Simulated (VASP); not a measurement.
Level of theory: AM05 GGA, VASP's PBE PAW potentials (set 64) (plane waves; VASP 6.6.1).

A VASP calculation is set up with these files.

INCAR:
```
SYSTEM = Cu3Au
PREC = Accurate
ENCUT = 520
EDIFF = 1E-7
NELM = 100
ALGO = Normal
LREAL = .FALSE.
LASPH = .TRUE.
ISMEAR = 0
SIGMA = 0.05
GGA = AM
LMAXMIX = 6
LWAVE = .FALSE.
LCHARG = .FALSE.
LORBIT = 11
ICHARG = 11
```

File KPOINTS:
```
k-points along high-symmetry lines
15
Line-mode
Reciprocal
  0.000000   0.000000   0.000000 ! GAMMA
  0.000000   0.500000   0.000000 ! X

  0.000000   0.500000   0.000000 ! X
  0.500000   0.500000   0.000000 ! M

  0.500000   0.500000   0.000000 ! M
  0.000000   0.000000   0.000000 ! GAMMA

  0.000000   0.000000   0.000000 ! GAMMA
  0.500000   0.500000   0.500000 ! R

  0.500000   0.500000   0.500000 ! R
  0.000000   0.500000   0.000000 ! X

  0.500000   0.500000   0.500000 ! R
  0.500000   0.500000   0.000000 ! M
```

File POSCAR:
```
Cu3Au
1
    3.7139286765     0.0000000000     0.0000000000
   -0.0000000000     3.7139286765     0.0000000000
   -0.0000000000    -0.0000000000     3.7139286765
Cu Au
3 1
Direct
  0.0000000000   0.5000000000   0.5000000000
  0.5000000000   0.0000000000   0.5000000000
  0.5000000000   0.5000000000   0.0000000000
  0.0000000000   0.0000000000   0.0000000000
```

POTCAR, in this order: Cu Au (PBE.64 set). Program: vasp_std. Read from the step before: CHGCAR.

The resulting files:

**OSZICAR**
```
       N       E                     dE             d eps       ncg     rms          rms(c)
DAV:   1     0.354175404346E+03    0.35418E+03   -0.21093E+04  4856   0.282E+03
DAV:   2     0.192292577685E+02   -0.33495E+03   -0.32548E+03  4716   0.452E+02
DAV:   3    -0.132059304051E+02   -0.32435E+02   -0.31056E+02  5444   0.178E+02
DAV:   4    -0.140951395964E+02   -0.88921E+00   -0.88514E+00  5944   0.325E+01
DAV:   5    -0.141117643762E+02   -0.16625E-01   -0.16620E-01  6674   0.342E+00
DAV:   6    -0.141121091406E+02   -0.34476E-03   -0.34475E-03  6666   0.469E-01
DAV:   7    -0.141121147460E+02   -0.56054E-05   -0.56059E-05  6756   0.594E-02
DAV:   8    -0.141121148576E+02   -0.11152E-06   -0.11155E-06  4742   0.799E-03
DAV:   9    -0.141121148655E+02   -0.79708E-08   -0.74459E-08  2992   0.167E-03
   1 F= -.14112115E+02 E0= -.14110352E+02  d E =-.352577E-02
```

OUTCAR:
```
 val. band max:        8.0391002787   @ k =   0.5000   0.5000   0.1786

 cond. band min:       8.0514938549   @ k =   0.5000   0.5000   0.1429



 k-point     1 :       0.0000    0.0000    0.0000
  band No.  band energies     occupation
      1      -1.4425      2.00000
      2       1.8570      2.00000
      3       1.8570      2.00000
      4       2.7201      2.00000
      5       2.7201      2.00000
      6       2.7201      2.00000
      7       3.7494      2.00000
      8       5.2641      2.00000
      9       5.2641      2.00000
     10       5.2641      2.00000
     11       6.1665      2.00000
     12       6.1665      2.00000
     13       6.7765      2.00000
     14       6.8194      2.00000
     15       6.8194      2.00000
     16       6.9219      2.00000
     17       6.9219      2.00000
     18       6.9219      2.00000
     19       7.0738      2.00000
     20       7.0738      2.00000
     21       7.0738      2.00000
     22       9.6636      0.00000
     23       9.6636      0.00000
     24       9.6636      0.00000
     25      14.6056      0.00000
     26      16.2480      0.00000

 k-point     2 :       0.0000    0.0357    0.0000
  band No.  band energies     occupation
      1      -1.4267      2.00000
      2       1.8631      2.00000
      3       1.8650      2.00000
      4       2.7235      2.00000
      5       2.7241      2.00000
      6       2.7241      2.00000
      7       3.7534      2.00000
      8       5.2597      2.00000
      9       5.2673      2.00000
     10       5.2673      2.00000
     11       6.1611      2.00000
     12       6.1684      2.00000
     13       6.7724      2.00000
     14       6.8124      2.00000
     15       6.8151      2.00000
     16       6.9035      2.00000
     17       6.9035      2.00000
     18       6.9219      2.00000
     19       7.0450      2.00000
     20       7.0450      2.00000
     21       7.0738      2.00000
     22       9.5642      0.00000
     23       9.7181      0.00000
...
```

The density is held fixed in this step, so its total energy and stress have no physical meaning. Unless said otherwise, spin-orbit coupling is left out, though it shifts the bands of the heavy elements here.

The compound is Cu3Au in the L1_2 structure. It was relaxed first.
